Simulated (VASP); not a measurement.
A convergence study with VASP on BaTiO₃ (cubic perovskite): a few settings are varied, all else stays as given below, so the limit is that of these other settings.

```
BaTiO3
1.0
    4.00000     0.00000     0.00000
    0.00000     4.00000     0.00000
    0.00000     0.00000     4.00000
Ba Ti O
1 1 3
Cartesian
  0.00000   0.00000   0.00000
  2.00000   2.00000   2.00000
  2.00000   0.00000   2.00000
  0.00000   2.00000   2.00000
  2.00000   2.00000   0.00000
```

These are LDA (Ceperley-Alder, Perdew-Zunger), VASP's LDA PAW potentials (set 64) (plane waves; VASP 6.6.1) values and carry that method's errors. The last row used: 700 eV cut-off, 12×12×12 Γ-centred mesh, second-order Methfessel-Paxton smearing of 0.40 eV, potentials Ba_sv Ti_sv O.

Unless said otherwise, spin-orbit coupling is left out, though it shifts the bands of the heavy elements here. Gaps are read on the run's mesh, which can miss a band edge.

| setting | E (eV/atom) | pressure (GPa) | gap on the mesh (eV) | irreducible k-points |
|---|---|---|---|---|
| ISMEAR = -1, SIGMA = 0.01, 3×3×3 mesh | -8.8048 | -6.48 | 1.722 | 4 |
| ISMEAR = -1, SIGMA = 0.1, 3×3×3 mesh | -8.8048 | -6.47 | 1.721 | 4 |
| ISMEAR = 0, SIGMA = 0.01, 3×3×3 mesh | -8.8048 | -6.48 | 1.722 | 4 |
| ISMEAR = 0, SIGMA = 0.2, 3×3×3 mesh | -8.8048 | -6.47 | 1.722 | 4 |
| ISMEAR = 1, SIGMA = 0.05, 3×3×3 mesh | -8.8047 | -6.48 | 1.722 | 4 |
| ISMEAR = 1, SIGMA = 0.2, 3×3×3 mesh | -8.8048 | -6.63 | 1.720 | 4 |
| ISMEAR = 2, SIGMA = 0.05, 3×3×3 mesh | -8.8048 | -6.48 | 1.722 | 4 |
| ISMEAR = 2, SIGMA = 0.2, 3×3×3 mesh | ? | -6.63 | 1.720 | 4 |
| ISMEAR = -1, SIGMA = 0.01, 6×6×6 mesh | -8.8252 | -6.76 | 1.661 | 20 |
| ISMEAR = -1, SIGMA = 0.2, 6×6×6 mesh | ? | -6.75 | ? | 20 |
| ISMEAR = 0, SIGMA = 0.01, 6×6×6 mesh | -8.8252 | -6.76 | 1.661 | 20 |
| ISMEAR = 0, SIGMA = 0.4, 6×6×6 mesh | -8.8252 | -6.77 | 1.661 | 20 |
| ISMEAR = 1, SIGMA = 0.05, 6×6×6 mesh | -8.8252 | -6.77 | 1.661 | 20 |
| ISMEAR = 1, SIGMA = 0.4, 6×6×6 mesh | -8.8248 | -6.77 | 1.665 | 20 |
| ISMEAR = 2, SIGMA = 0.05, 6×6×6 mesh | -8.8252 | -6.77 | 1.661 | 20 |
| ISMEAR = 2, SIGMA = 0.4, 6×6×6 mesh | -8.8249 | -6.77 | 1.662 | 20 |
| ISMEAR = -1, SIGMA = 0.05, 12×12×12 mesh | -8.8253 | -6.75 | 1.662 | 84 |
| ISMEAR = -1, SIGMA = 0.2, 12×12×12 mesh | -8.8246 | -6.73 | 1.669 | 84 |
| ISMEAR = 0, SIGMA = 0.1, 12×12×12 mesh | -8.8253 | -6.75 | 1.662 | 84 |
| ISMEAR = 0, SIGMA = 0.4, 12×12×12 mesh | -8.8253 | -6.75 | 1.662 | 84 |
| ISMEAR = 1, SIGMA = 0.1, 12×12×12 mesh | -8.8253 | -6.75 | 1.662 | 84 |
| ISMEAR = 1, SIGMA = 0.4, 12×12×12 mesh | -8.8250 | -6.75 | 1.666 | 84 |
| ISMEAR = 2, SIGMA = 0.1, 12×12×12 mesh | -8.8254 | -6.75 | 1.662 | 84 |
| ISMEAR = 2, SIGMA = 0.4, 12×12×12 mesh | -8.8249 | -6.74 | 1.663 | 84 |

**Question.** Complete the blanks.

**Answer.** 
- ISMEAR = 2, SIGMA = 0.2, 3×3×3 mesh, E (eV/atom): -8.8050
- ISMEAR = -1, SIGMA = 0.2, 6×6×6 mesh, E (eV/atom): -8.8244
- ISMEAR = -1, SIGMA = 0.2, 6×6×6 mesh, gap on the mesh (eV): 1.668

Left out are rungs that failed or repeat a setting and relaxations that didn't move; long series are thinned to 24 rows.

The compound is BaTiO3 in the cubic perovskite structure, the ideal cubic form; the compound distorts at low or room temperature. The cell was not relaxed at this level.
